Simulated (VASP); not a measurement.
## VASP 6.6.1 run: SrZrO$_{3}$

INCAR

```
LASPH = .TRUE.
ENCUT = 520
SIGMA = 0.02
LWAVE = .FALSE.
NSW = 0
LCHARG = .FALSE.
ISPIN = 2
PREC = Accurate
MAGMOM = 2 2 -2 2 -2
NELM = 83
ISIF = 2
EDIFF = 1E-7
LREAL = .FALSE.
IBRION = -1
ISMEAR = -1
NBANDS = 28
GGA = PE
```

KPOINTS

```
KPOINTS created by Atomic Simulation Environment
0
Gamma
6 6 6
0 0 0
```

POSCAR

```
Sr Zr O
 1.0000000000000000
     4.3135742986999999    0.0000000000000000    0.0000000000000000
     0.0000000000000000    4.3135742986999999    0.0000000000000000
     0.0000000000000000    0.0000000000000000    4.0803361820999999
 Sr  Zr  O
   1   1   3
Cartesian
  0.0000000000000000  0.0000000000000000  0.0000000000000000
  2.1567871493499999  2.1567871493499999  2.0401680910500004
  2.1567871493499999  2.1567871493499999  0.0000000000000000
  2.1567871493499999  0.0000000000000000  2.0401680910500004
  0.0000000000000000  2.1567871493499999  2.0401680910500004
```

The recommended PBE PAW datasets give the neutral cell 40 valence electrons.

Command

```
mpirun -np 1 vasp_std
```

OSZICAR

```
N       E                     dE             d eps       ncg     rms          rms(c)
DAV:   1     0.302980703827E+03    0.30298E+03   -0.22159E+04  7168   0.141E+03
DAV:   2    -0.225199380418E+02   -0.32550E+03   -0.31671E+03  8908   0.352E+02
DAV:   3    -0.427496658958E+02   -0.20230E+02   -0.20149E+02 11020   0.810E+01
DAV:   4    -0.433607452698E+02   -0.61108E+00   -0.61019E+00 10600   0.113E+01
DAV:   5    -0.433702671673E+02   -0.95219E-02   -0.95210E-02 10148   0.125E+00    0.351E+01
DAV:   6    -0.409372783858E+02    0.24330E+01   -0.38063E+01  8940   0.364E+01    0.145E+01
DAV:   7    -0.411967172533E+02   -0.25944E+00   -0.30420E+00  9464   0.946E+00    0.951E+00
DAV:   8    -0.411686537157E+02    0.28064E-01   -0.35282E-01  9032   0.395E+00    0.459E+00
DAV:   9    -0.411857879961E+02   -0.17134E-01   -0.43329E-02 10732   0.146E+00    0.693E-01
DAV:  10    -0.411866127239E+02   -0.82473E-03   -0.18526E-02  9492   0.857E-01    0.390E-01
DAV:  11    -0.411875900297E+02   -0.97731E-03   -0.36969E-03 10892   0.449E-01    0.196E-01
DAV:  12    -0.411877530539E+02   -0.16302E-03   -0.30367E-04  9860   0.125E-01    0.602E-02
DAV:  13    -0.411877891588E+02   -0.36105E-04   -0.22611E-05  9376   0.341E-02    0.307E-02
DAV:  14    -0.411878125452E+02   -0.23386E-04   -0.26101E-05  9048   0.353E-02    0.127E-02
DAV:  15    -0.411878148402E+02   -0.22950E-05   -0.26135E-06 10056   0.120E-02    0.621E-03
DAV:  16    -0.411878150962E+02   -0.25596E-06   -0.37215E-07  9092   0.448E-03    0.391E-03
DAV:  17    -0.411878150543E+02    0.41819E-07   -0.18903E-07  8012   0.276E-03
   1 F= -.41187815E+02 E0= -.41187815E+02  d E =-.294007E-11  mag=    -0.0000
```

It converged. Results: pressure -5.2 GPa; magnetic moment of the cell 0.00 μB.

On sound settings PBE gives a gap of 3.06 eV on its mesh and a pressure of -5.2 GPa for the intended cell.

The run took about 2.7 min on one core of a shared host (Intel Xeon Platinum 8488C) and held 0.36 GiB at most.
